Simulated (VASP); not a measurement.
Output of a VASP run:

OSZICAR:
```
       N       E                     dE             d eps       ncg     rms          rms(c)
DAV:   1     0.543201891550E+03    0.54320E+03   -0.24712E+04  3132   0.217E+03
DAV:   2     0.547366453895E+02   -0.48847E+03   -0.47358E+03  2648   0.602E+02
DAV:   3    -0.311516004196E+02   -0.85888E+02   -0.84691E+02  3012   0.163E+02
DAV:   4    -0.355973340885E+02   -0.44457E+01   -0.44323E+01  3184   0.428E+01
DAV:   5    -0.356859503249E+02   -0.88616E-01   -0.88559E-01  3156   0.621E+00    0.108E+01
DAV:   6    -0.345636050179E+02    0.11223E+01   -0.30711E+00  3556   0.325E+01    0.744E+00
DAV:   7    -0.345359868812E+02    0.27618E-01   -0.23587E+00  3012   0.752E+00    0.325E+00
DAV:   8    -0.345252727157E+02    0.10714E-01   -0.76346E-02  3136   0.180E+00    0.139E+00
DAV:   9    -0.345237584481E+02    0.15143E-02   -0.25905E-02  3240   0.953E-01    0.197E-01
DAV:  10    -0.345238840128E+02   -0.12556E-03   -0.24556E-03  3136   0.516E-01    0.104E-01
DAV:  11    -0.345241519941E+02   -0.26798E-03   -0.53828E-04  3056   0.190E-01    0.562E-02
DAV:  12    -0.345242138088E+02   -0.61815E-04   -0.13998E-04  3024   0.144E-01    0.110E-02
DAV:  13    -0.345242199567E+02   -0.61479E-05   -0.28419E-05  2864   0.487E-02    0.551E-03
DAV:  14    -0.345242214993E+02   -0.15426E-05   -0.47182E-06  2660   0.107E-02    0.215E-03
DAV:  15    -0.345242216117E+02   -0.11242E-06   -0.69106E-07  1824   0.745E-03
   1 F= -.34524222E+02 E0= -.34524222E+02  d E =-.178819E-06
```

**OUTCAR**
```
------------------------ aborting loop because EDIFF is reached ----------------------------------------
  FORCE on cell =-STRESS in cart. coord.  units (eV):
  Direction    XX          YY          ZZ          XY          YZ          ZX
  --------------------------------------------------------------------------------------
  Total        1.4799429      1.4799429      1.4023893      0.0000000      0.0000000      0.0000000
  in kB       14.8189664     14.8189664     14.0424069      0.0000000      0.0000000      0.0000000
  external PRESSURE =      14.5601132 kB  Pullay stress =       0.0000000 kB
  volume of cell :      160.01
      direct lattice vectors                 reciprocal lattice vectors
    -2.727499000  2.727499000  5.377104000     0.000000000  0.183318124  0.092986857
     2.727499000 -2.727499000  5.377104000     0.183318124  0.000000000  0.092986857
     2.727499000  2.727499000 -5.377104000     0.183318124  0.183318124  0.000000000
  FREE ENERGIE OF THE ION-ELECTRON SYSTEM (eV)
  ---------------------------------------------------
  free  energy   TOTEN  =       -34.5242216117 eV

  energy  without entropy=      -34.5242214329  energy(sigma->0) =      -34.52422152
```
(Selected blocks of OUTCAR.)

### POSCAR
```
ZnGeP2
1
   -2.7274990000     2.7274990000     5.3771040000
    2.7274990000    -2.7274990000     5.3771040000
    2.7274990000     2.7274990000    -5.3771040000
Zn Ge P
2 2 4
Direct
  0.7500000000   0.2500000000   0.5000000000
  0.0000000000   0.0000000000   0.0000000000
  0.2500000000   0.7500000000   0.5000000000
  0.5000000000   0.5000000000   0.0000000000
  0.1295600000   0.6250000000   0.0045600000
  0.3750000000   0.3795600000   0.5045600000
  0.6204400000   0.1250000000   0.9954400000
  0.8750000000   0.8704400000   0.4954400000
```

Problem. Reconstruct the remaining input files.

Solution. One answer among several that fit: the input of the run itself, PBE GGA, plane waves, VASP's PBE PAW potentials (set 64).

### KPOINTS
```
Automatic mesh
0
Gamma
6 6 6
0 0 0
```

INCAR:
```
! general
SYSTEM =ZnGeP2
PREC   =Accurate
ENCUT  =300
LREAL  =.FALSE.   ! projection in real space or not
LASPH  =.TRUE.
NBANDS =44

! electronic loop
EDIFF  =1E-6   ! SCF stop (eV)
NELM   =100   ! most electronic steps
ALGO   =Normal
LMAXMIX=4   ! l cut-off of mixed one-centre charges

! smearing
ISMEAR =-1   ! Fermi-Dirac
SIGMA  =0.05   ! width (eV)

! functional
GGA    =PE   ! PBE

! ions
ISIF   =2   ! forces and stress, cell fixed

! output
LWAVE  =.FALSE.
LCHARG =.FALSE.
```

POTCAR, in this order: Zn Ge_d P (PBE.64 set). Program: vasp_std.

At this cut-off the stress carries a Pulay error, which pulls relaxed volumes low.

The structure comes from a computed database's ZnGeP2 entry; how it stands against other phases isn't given here. The cell was not relaxed at this level. The run is one of a series of settings (NBANDS = 44 against the base run), some of them coarse on purpose.
